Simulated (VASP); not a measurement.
Method: PBE GGA with D3 dispersion (Becke-Johnson damping), VASP's PBE PAW potentials (set 64) (plane waves; VASP 6.6.1).

Input for VASP

INCAR:
```
ALGO = Normal
DIPOL = 0.5 0.5 0.5
EDIFF = 1E-6
ENCUT = 450
GGA = PE
IDIPOL = 3
ISMEAR = 1
ISPIN = 2
IVDW = 12
LASPH = T
LCHARG = F
LDIPOL = T
LMAXMIX = 4
LORBIT = 11
LREAL = Auto
LVHAR = T
LWAVE = F
MAGMOM = 1.7 1.7 1.7 1.7 0.0 0.0
NELM = 100
NELMIN = 4
PREC = Normal
SIGMA = 0.1
SYMPREC = 1E-4
SYSTEM = C on Co
```

File POSCAR:
```
C on Co
1.0
  2.4600000000   0.0000000000   0.0000000000
 -1.2300000000   2.1304220000   0.0000000000
  0.0000000000   0.0000000000  24.0050000000
Co C
4 2
Direct
  0.6666670000   0.3333330000   0.3155617380
  0.6666670000   0.3333330000   0.4824352730
  0.3333330000   0.6666670000   0.3968103055
  0.3333330000   0.6666670000   0.5629360785
  0.6666670000   0.3333330000   0.6878883513
  0.3333330000   0.6666670000   0.6878822537
```

### KPOINTS
```
kpoints
0
G
 11 11 1
```

POTCAR, in this order: Co C (PBE.64 set). Program: vasp_std. Read from the step before: WAVECAR.

The resulting files:

OSZICAR:
```
       N       E                     dE             d eps       ncg     rms          rms(c)
DAV:   1    -0.451658578809E+02   -0.45166E+02   -0.51795E-02  3307   0.314E+00    0.900E-01
DAV:   2    -0.464583289535E+02   -0.12925E+01   -0.76691E+00  2929   0.394E+01    0.157E+01
DAV:   3    -0.451733711869E+02    0.12850E+01   -0.90076E+00  2588   0.309E+01    0.219E+00
DAV:   4    -0.451572705403E+02    0.16101E-01   -0.10218E-01  2673   0.493E+00    0.238E-01
DAV:   5    -0.451579789514E+02   -0.70841E-03   -0.10668E-02  2420   0.121E+00    0.315E-01
DAV:   6    -0.451577742147E+02    0.20474E-03   -0.22593E-03  2319   0.867E-01    0.150E-01
DAV:   7    -0.451578511393E+02   -0.76925E-04   -0.62479E-04  2341   0.409E-01    0.619E-02
DAV:   8    -0.451579661954E+02   -0.11506E-03   -0.21758E-04  2392   0.186E-01    0.589E-02
DAV:   9    -0.451580748072E+02   -0.10861E-03   -0.30827E-04  3058   0.224E-01    0.367E-02
DAV:  10    -0.451581414293E+02   -0.66622E-04   -0.95782E-05  2680   0.126E-01    0.174E-02
DAV:  11    -0.451581958083E+02   -0.54379E-04   -0.17049E-05  2036   0.403E-02    0.807E-03
DAV:  12    -0.451581987955E+02   -0.29873E-05   -0.10351E-05  1904   0.252E-02    0.604E-03
DAV:  13    -0.451581853920E+02    0.13404E-04   -0.13908E-06  1304   0.726E-03    0.433E-03
DAV:  14    -0.451581816876E+02    0.37043E-05   -0.32726E-07  1129   0.726E-03    0.240E-03
DAV:  15    -0.451581874186E+02   -0.57310E-05   -0.36370E-07  1104   0.697E-03    0.255E-03
DAV:  16    -0.451581879216E+02   -0.50295E-06   -0.19801E-07  1107   0.564E-03
   1 F= -.46791402E+02 E0= -.46791596E+02  d E =0.583516E-03  mag=     6.5692
```

**OUTCAR**
```
------------------------ aborting loop because EDIFF is reached ----------------------------------------
 Edisp (eV)   -1.63321
  FORCE on cell =-STRESS in cart. coord.  units (eV):
  Direction    XX          YY          ZZ          XY          YZ          ZX
  --------------------------------------------------------------------------------------
  Total      -0.31819    -0.31819     0.04220     0.00000     0.00000     0.00000
  in kB      -4.05223    -4.05223     0.53738     0.00000     0.00000     0.00000
  external pressure =       -2.52 kB  Pullay stress =        0.00 kB
  volume of cell :      125.81
      direct lattice vectors                 reciprocal lattice vectors
     2.460000000  0.000000000  0.000000000     0.406504065  0.234695286  0.000000000
    -1.230000000  2.130422000  0.000000000     0.000000000  0.469390571  0.000000000
     0.000000000  0.000000000 24.005000000     0.000000000  0.000000000  0.041657988
 POSITION                                       TOTAL-FORCE (eV/Angst)
 -----------------------------------------------------------------------------------
      1.23000      0.71014      7.57506        -0.000000      0.000000      0.007491
      1.23000      0.71014     11.58086        -0.000000      0.000000     -0.006518
     -0.00000      1.42028      9.52543        -0.000000      0.000000     -0.027582
     -0.00000      1.42028     13.51328        -0.000000      0.000000     -0.002868
      1.23000      0.71014     16.51276        -0.000000     -0.000000      0.005837
     -0.00000      1.42028     16.51261         0.000000     -0.000000      0.023640
 -----------------------------------------------------------------------------------
    total drift:                                0.000002      0.000004     -0.012831
  FREE ENERGIE OF THE ION-ELECTRON SYSTEM (eV)
  ---------------------------------------------------
  free  energy   TOTEN  =       -46.7914016876 eV

  energy  without entropy=      -46.7919852037  energy(sigma->0) =      -46.79159619

 total charge

# of ion       s       p       d       tot
------------------------------------------
    1        0.499   0.438   7.251   8.188
    2        0.502   0.554   7.291   8.347
    3        0.500   0.549   7.289   8.339
    4        0.502   0.448   7.271   8.221
    5        0.868   1.787   0.000   2.656
    6        0.866   1.795   0.000   2.662
--------------------------------------------------
tot          3.737   5.572  29.103  38.412

 magnetization (x)

# of ion       s       p       d       tot
------------------------------------------
    1       -0.011  -0.050   1.775   1.715
    2       -0.017  -0.057   1.698   1.623
    3       -0.017  -0.057   1.692   1.618
    4       -0.010  -0.051   1.740   1.679
    5        0.001   0.012   0.000   0.013
    6       -0.001  -0.014   0.000  -0.015
--------------------------------------------------
tot         -0.055  -0.216   6.905   6.634
```
(Selected blocks of OUTCAR.)

At this cut-off the stress carries a Pulay error, which pulls relaxed volumes low.

The cell is one graphene layer on a four-layer hcp Co slab, with vacuum around them. The Co is strained to graphene's in-plane lattice. The carbon sits at a physisorbed distance from the Co, hence its tiny moments; graphene on Co(0001) can also bind closer, by chemisorption, and this single-point run doesn't test that state.
